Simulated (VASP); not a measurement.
# NaLi: screened Coulomb integrals of an active space by constrained RPA: how much room the molecule needs

NaLi, molecule in box, 2 atoms in the cell. PBE, constrained RPA for the effective Coulomb interaction; PAW potentials Li_GW, Na_sv_GW (PBE set).

| Room added around the molecule (Å) | Empty bands asked for | Screened Coulomb integral, mean over all pairs of target states (eV) | Bare Coulomb integral, mean over all pairs (eV) | Screened exchange between different states, mean (eV) | Bare exchange between different states, mean (eV) | Time (s) |
|---|---|---|---|---|---|---|
| 5 | 58 | 6.49 | 6.78 | 1.25 | 1.28 | 10 |
| 7 | 144 | 5.05 | 5.77 | 0.85 | 0.93 | 16 |
| 9 | 287 | 4.57 | 5.44 | 0.76 | 0.89 | 44 |
| 11 | 503 | 4.55 | 5.29 | 0.75 | 0.89 | 120 |

## Input of the first row

INCAR.step1:
```
ENCUT = 380
PREC = Accurate
ISMEAR = -1
SIGMA = 0.02
LASPH = T
EDIFF = 1E-7
GGA = PE
ALGO = Normal
NELM = 150
LWAVE = T
LCHARG = F
```

INCAR.step2, as INCAR.step1 but for:
```
- NELM = 150
+ NELM = 40
+ NELMIN = 12
+ NBANDS = 63
+ LOPTICS = T
```

INCAR.step3:
```
ENCUT = 380
PREC = Accurate
ISMEAR = -1
SIGMA = 0.02
LASPH = T
GGA = PE
ALGO = CRPA
NBANDS = 64
ENCUTGW = 80
PRECFOCK = Fast
LOCALIZED_BASIS = BLOCH
LWAVE = F
LCHARG = F
NCRPA_BANDS = 5 6
NTARGET_STATES = 5 6
```

KPOINTS:
```
k-points
0
Gamma
  1 1 1
```

POSCAR:
```
NaLi
1.0
    5.0000000000      0.0000000000      0.0000000000
    0.0000000000      5.0000000000      0.0000000000
    0.0000000000      0.0000000000      7.8100000000
Li Na
1 1
Direct
    0.5000000000      0.5000000000      0.3201024300
    0.5000000000      0.5000000000      0.6798975700
```

Commands (each step's output is kept before the next begins):
```
cat potpaw_PBE.64/Li_GW/POTCAR potpaw_PBE.64/Na_sv_GW/POTCAR > POTCAR
cp INCAR.step1 INCAR
mpirun -np 8 vasp_std > vasp.out
cp INCAR.step2 INCAR
mpirun -np 8 vasp_std > vasp.out
cp INCAR.step3 INCAR
mpirun -np 8 vasp_std > vasp.out
```

VASP 6.6.1 took 10 s on 8 cores (Intel Xeon 6975P-C (Granite Rapids)), a shared host.
